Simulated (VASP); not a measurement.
# CaBeBC (P3m1) in VASP: relaxation of cell and atoms with PBE+rVV10

Aim: the relaxation of cell and atoms of CaBeBC with PBE+rVV10.

All numbers are computed with VASP 6.6.1; they aren't measurements. Logs are shortened: lines on timing, memory, paths and dates and some standing lists are left out, and cuts for length are marked.

## 1. The crystal as given

It takes space group P3m1 (No. 156, trigonal). The conventional cell has a = 3.309 Å, b = 3.309 Å, c = 5.130 Å, α = 90.00°, β = 90.00°, γ = 120.00°. Ca (site symmetry 3m) has 3 C at 2.59 Å and 3 B at 2.73 Å as nearest neighbours. Be (site symmetry 3m) is surrounded by 3 C at 1.99 Å and 3 B at 2.10 Å. Around B (site symmetry 3m) lie 1 C at 1.43 Å. Around C (site symmetry 3m) lie 1 B at 1.43 Å.

The cell was built by a generator and needn't be a form met in nature.

## 2. Relaxation of cell and atoms, PBE+rVV10

INCAR

```
  PREC = Accurate
  ENCUT = 600
  EDIFF = 1E-6
  ISMEAR = -1
  SIGMA = 0.05
  LREAL = False
  LASPH = True
  NELM = 60
  ALGO = Normal
  ISIF = 3
  LWAVE = False
  LCHARG = False
  GGA = PE
  LUSE_VDW = True
  IVDW_NL = 2
  BPARAM = 10.0
  CPARAM = 0.0093
  IBRION = 2
  NSW = 40
  EDIFFG = -0.01
```

KPOINTS

```
regular mesh
0
Gamma
  7 7 4
```

POSCAR

```
CaBeBC
1.0
    3.3087300000      0.0000000000      0.0000000000
   -1.6543600000      2.8654400000      0.0000000000
    0.0000000000      0.0000000000      5.1304400000
Ca Be B C
1 1 1 1
Direct
    0.3333300000      0.6666700000      0.5285500000
    0.0000000000      0.0000000000      0.9787300000
    0.6666700000      0.3333300000      0.1480200000
    0.6666700000      0.3333300000      0.8683300000
```

Potentials or basis: VASP PAW PBE potentials, release 64 (Ca_sv, Be, B, C).

Command:

```bash
$ cat potpaw_PBE.64/Ca_sv/POTCAR potpaw_PBE.64/Be/POTCAR potpaw_PBE.64/B/POTCAR potpaw_PBE.64/C/POTCAR > POTCAR
$ mpirun -np 1 vasp_std > vasp.out
```

OUTCAR:

```text
PREC = Accurate
   ENCUT = 600
   EDIFF = 1E-6
   ISMEAR = -1
   LREAL = False
   LASPH = True
   NELM = 60
   ISIF = 3
   GGA = PE
   IVDW_NL = 2
   BPARAM = 10.0
   IBRION = 2
   NSW = 40
   EDIFFG = -0.01

 ion  position               nearest neighbor table
   1  0.333  0.667  0.529-   4 2.59   4 2.59   4 2.59
   2  0.000  0.000  0.979-   4 1.99   4 1.99   4 1.99   3 2.10   3 2.10   3 2.10
   3  0.667  0.333  0.148-   4 1.43   2 2.10   2 2.10   2 2.10
   4  0.667  0.333  0.868-   3 1.43   2 1.99   2 1.99   2 1.99   1 2.59   1 2.59   1 2.59

  LATTYP: Found a hexagonal cell.
 ALAT       =     3.3087300000
 C/A-ratio  =     1.5505768074

  Lattice vectors:

 A1 = (   3.3087300000,   0.0000000000,   0.0000000000)
 A2 = (  -1.6543600000,   2.8654400000,   0.0000000000)
 A3 = (   0.0000000000,   0.0000000000,   5.1304400000)

Analysis of symmetry for initial positions (statically):
=====================================================================
 Subroutine PRICEL returns:
 Original cell was already a primitive cell.

 Routine SETGRP: Setting up the symmetry group for a
 hexagonal supercell.

 Subroutine GETGRP returns: Found  2 space group operations
 (whereof  2 operations were pure point group operations)
 out of a pool of 24 trial point group operations.

The static configuration has the point symmetry C_1h.

Analysis of symmetry for dynamics (positions and initial velocities):
=====================================================================
 Subroutine PRICEL returns:
 Original cell was already a primitive cell.

 Routine SETGRP: Setting up the symmetry group for a
 hexagonal supercell.

 Subroutine GETGRP returns: Found  2 space group operations
 (whereof  2 operations were pure point group operations)
 out of a pool of 24 trial point group operations.

The dynamic configuration has the point symmetry C_1h.

 Subroutine INISYM returns: Found  2 space group operations
 (whereof  2 operations are pure point group operations),
 and found     1 'primitive' translations

----------------------------------------------------------------------------------------

                                     Primitive cell

  volume of cell :      48.6415

  direct lattice vectors                    reciprocal lattice vectors
     3.308730000  0.000000000  0.000000000     0.302230765  0.174492744  0.000000000
    -1.654360000  2.865440000  0.000000000     0.000000000  0.348986543  0.000000000
     0.000000000  0.000000000  5.130440000     0.000000000  0.000000000  0.194915056

  length of vectors
     3.308730000  3.308723833  5.130440000     0.348985893  0.348986543  0.194915056

  position of ions in fractional coordinates (direct lattice)
     0.333330000  0.666670000  0.528550000
     0.000000000  0.000000000  0.978730000
     0.666670000  0.333330000  0.148020000
     0.666670000  0.333330000  0.868330000

  ion indices of the primitive-cell ions
   primitive index   ion index
                 1           1
                 2           2
                 3           3
                 4           4

----------------------------------------------------------------------------------------

 KPOINTS: regular mesh

Automatic generation of k-mesh.
 Grid dimensions read from file:
 generate k-points for:    7    7    4

 Generating k-lattice:

  Cartesian coordinates                     Fractional coordinates (reciprocal lattice)
     0.043175824  0.024927535  0.000000000     0.142857143  0.000000000  0.000000000
     0.000000000  0.049855220  0.000000000     0.000000000  0.142857143  0.000000000
     0.000000000  0.000000000  0.048728764     0.000000000  0.000000000  0.250000000

  Length of vectors
     0.049855128  0.049855220  0.048728764

  Shift w.r.t. Gamma in fractional coordinates (k-lattice)
     0.000000000  0.000000000  0.000000000

 Subroutine IBZKPT returns following result:
 ===========================================

 Found     60 irreducible k-points:

 Following reciprocal coordinates:
            Coordinates               Weight
  0.000000  0.000000  0.000000      1.000000
  0.142857  0.000000  0.000000      4.000000
 -0.142857  0.142857  0.000000      2.000000
  0.285714 -0.000000  0.000000      4.000000
 -0.285714  0.285714  0.000000      2.000000
  0.428571 -0.000000  0.000000      4.000000
[... 16 lines left out ...]
  0.000000  0.285714  0.250000      4.000000
 -0.285714  0.285714  0.250000      2.000000
 [... further k-points ...]
   k-points           NKPTS =     60   k-points in BZ     NKDIM =     60   number of bands    NBANDS=     13
   number of dos      NEDOS =    301   number of ions     NIONS =      4
   total plane-waves  NPLWV =  32928
   dimension x,y,z NGX =    28 NGY =   28 NGZ =   42
   dimension x,y,z NGXF=    56 NGYF=   56 NGZF=   84
   ions per type =               1   1   1   1
   NGX,Y,Z   is equivalent  to a cutoff of  14.07, 14.07, 13.61 a.u.
   NGXF,Y,Z  is equivalent  to a cutoff of  28.14, 28.14, 27.22 a.u.
 SYSTEM =  unknown system
   PREC   = accura    normal or accurate (medium, high low for compatibility)
   ISTART =      0    job   : 0-new  1-cont  2-samecut
   ICHARG =      2    charge: 1-file 2-atom 10-const
   ISPIN  =      1    spin polarized calculation?
   LNONCOLLINEAR =      F non collinear calculations
   LSORBIT =      F    spin-orbit coupling
   LASPH  =      T    aspherical Exc in radial PAW
   ENCUT  =  600.0 eV  44.10 Ry    6.64 a.u.   6.61  6.61 10.25*2*pi/ulx,y,z
   NELM   =     60;   NELMIN=  2; NELMDL= -5     # of ELM steps
   EDIFF  = 0.1E-05   stopping-criterion for ELM
   LREAL  =      F    real-space projection
   EDIFFG = -.1E-01   stopping-criterion for IOM
   NSW    =     40    number of steps for IOM
   IBRION =      2    ionic relax: 0-MD 1-quasi-New 2-CG
   NFREE  =      1    steps in history (QN), initial steepest desc. (CG)
   ISIF   =      3    stress and relaxation
   ISYM   =      2    0-nonsym 1-usesym 2-fastsym
   POTIM  = 0.5000    time-step for ionic-motion
   TEBEG  =    0.0;   TEEND  =   0.0 temperature during run
   PSTRESS=    0.0 pullay stress
   NELECT =      19.0000    total number of electrons
   NUPDOWN=      -1.0000    fix difference up-down
   EMIN   =  10.00;   EMAX   =-10.00  energy-range for DOS
   EFERMI =   0.00;   METHOD = LEGACY
   ISMEAR =    -1;   SIGMA  =   0.05  broadening in eV -4-tet -1-fermi 0-gaus
   EFERMI_NEDOS =   21; number of points for ismear=-14 and -15
   IALGO  =     38    algorithm
   IMIX   =      4    mixing-type and parameters
     AMIX     =   0.40;   BMIX     =  1.00
     AMIX_MAG =   1.60;   BMIX_MAG =  1.00
  volume/ion in A,a.u.               =      12.16        82.06
  Fermi-wavevector in a.u.,A,eV,Ry     =   1.196714  2.261461 19.485227  1.432124
  Thomas-Fermi vector in A             =   2.332647
   LORBIT       =      0    0 simple, 1 ext, 2 COOP (PROOUT), +10 PAW based schemes
   GGA     = PE    functional components
   LHFCALC =     F    Hartree Fock is set to
   AEXX    =    0.0000 exact exchange contribution
   IVDW_NL    =     2    kernel type
   BPARAM     =10.0000
   IVDW    =     0    specifies the selected vdW correction
   LEPSILON=     F    determine dielectric tensor
   LRPA    =     F    only Hartree local field effects (RPA)
 conjugate gradient relaxation of ions
 non-spin polarized calculation
  energy-cutoff  :      600.00
  volume of cell :       48.64
 maximum number of plane-waves:      1641
   NGX = 13   NGY = 13   NGZ = 21

--------------------------------------- Ionic step        1  -------------------------------------------

 number of electron      19.0000000 magnetization

 Free energy of the ion-electron system (eV)
  ---------------------------------------------------
  ext. energy  EPLUGINS =         0.00000000
  ---------------------------------------------------
  free energy    TOTEN  =       -21.11859925 eV

  energy without entropy =      -21.11315593  energy(sigma->0) =      -21.11587759

------------------------ aborting loop because EDIFF is reached ----------------------------------------

  FORCE on cell =-STRESS in cart. coord.  units (eV):
  Direction    XX          YY          ZZ          XY          YZ          ZX
  --------------------------------------------------------------------------------------
  -------------------------------------------------------------------------------------
  Total       -0.1436448     -0.1436098     -0.0799930      0.0000297      0.0000245     -0.0000424
  in kB       -4.7314391     -4.7302873     -2.6348450      0.0009771      0.0008057     -0.0013959
  external PRESSURE =      -4.0321904 kB  Pullay stress =       0.0000000 kB
[... 137 lines left out ...]
  energy  without entropy=      -21.1135777306  energy(sigma->0) =      -21.11627887

--------------------------------------- Ionic step        5  -------------------------------------------

 number of electron      19.0000000 magnetization

 Free energy of the ion-electron system (eV)
  ---------------------------------------------------
  ext. energy  EPLUGINS =         0.00000000
  ---------------------------------------------------
  free energy    TOTEN  =       -21.11914249 eV

  energy without entropy =      -21.11374468  energy(sigma->0) =      -21.11644358

 E-fermi :   4.3956     XC(G=0): -10.3761

 val. band max:        4.3084389631   @ k =   0.4286  -0.0000   0.0000
 cond. band min:       4.4497162575   @ k =  -0.1429   0.4286   0.2500
 fundamental gap:      0.1412772944
 Fermi energy:         4.3956409809

 k-point     1 :       0.0000    0.0000    0.0000
  band No.  band energies     occupation
      1     -35.4360      2.00000
      2     -16.5375      2.00000
      3     -16.2527      2.00000
      4     -16.2527      2.00000
      5      -8.5610      2.00000
      6      -1.0300      2.00000
      7       0.5010      2.00000
      8       2.9712      2.00000
      9       2.9713      2.00000
     10       6.8081      0.00000
     11       8.8678      0.00000
     12       8.8679      0.00000
     13       9.1294      0.00000
[... 353 lines left out ...]
 k-point    24 :      -0.2857    0.2857    0.2500
  band No.  band energies     occupation
      1     -35.3844      2.00000
      2     -16.6378      2.00000
      3     -16.4567      2.00000
      4     -16.3351      2.00000
      5      -7.8238      2.00000
      6      -0.9749      2.00000
      7       0.0224      2.00000
      8       2.0567      2.00000
      9       2.5846      2.00000
     10       5.0006      0.00001
     11       7.0383      0.00000
     12       8.0537      0.00000
     13       9.1599      0.00000

 [... further k-points ...]
[... 5 lines left out ...]
  --------------------------------------------------------------------------------------
  -------------------------------------------------------------------------------------
  Total        0.0043308      0.0043315      0.0078388      0.0000006      0.0000045     -0.0000077
  in kB        0.1434246      0.1434455      0.2595994      0.0000187      0.0001474     -0.0002551
  external PRESSURE =       0.1821565 kB  Pullay stress =       0.0000000 kB
[... 19 lines left out ...]
  FREE ENERGIE OF THE ION-ELECTRON SYSTEM (eV)
  ---------------------------------------------------
  free  energy   TOTEN  =       -21.1191424870 eV

  energy  without entropy=      -21.1137446781  energy(sigma->0) =      -21.11644358

 reached required accuracy - stopping structural energy minimisation
```

It took 3.9 min on 1 thread of Intel Xeon Platinum 8488C (Sapphire Rapids), shared host; peak memory 0.34 GiB.

What came out:

```yaml
Free_energy: -21.1191 eV
Relaxed_volume: 12.09 Å³/atom
Relaxed_cell: a = 3.303 Å, b = 3.303 Å, c = 5.121 Å, α = 90.00°, β = 90.00°, γ = 120.00°
Space_group_after_relaxing_to_0.05_Å: P3m1 (No. 156)
Energy_gained_by_relaxing: 0.1 meV/atom
Ionic_steps: 5
Pressure_after_relaxing: 0.0 GPa
Largest_force_after_relaxing: 0.009 eV/Å
Band_gap_on_the_k_mesh: none (metal or under the smearing width)
```

Forces on the atoms (eV/Å):
```
Ca   0.000  0.000  0.004
Be   0.000  0.000 -0.009
B    0.000  0.000  0.003
C    0.000  0.000  0.002
```

Step by step:
| step | energy change (eV) | largest force (eV/Å) | pressure (GPa) | volume (Å³) |
| --- | --- | --- | --- | --- |
| 1 | 0.0000 | 0.0918 | -0.40 | 48.64 |
| 2 | 0.0000 | 0.1908 | -0.33 | 48.43 |
| 3 | -0.0003 | 0.0540 | -0.37 | 48.53 |
| 4 | -0.0004 | 0.0514 | 0.35 | 48.24 |
| 5 | -0.0005 | 0.0091 | 0.02 | 48.38 |

Final structure:
```
Ca Be B C
1.0
     3.30280    0.00000    0.00000
    -1.65139    2.86031    0.00000
     0.00000    0.00000    5.12110
Ca Be B C
1 1 1 1
Direct
  0.33333 0.66667 0.52867
  0.00000 0.00000 0.97856
  0.66667 0.33333 0.14848
  0.66667 0.33333 0.86792
```

Caveat: pairwise dispersion overbinds metals, which lowers pressure and volume.
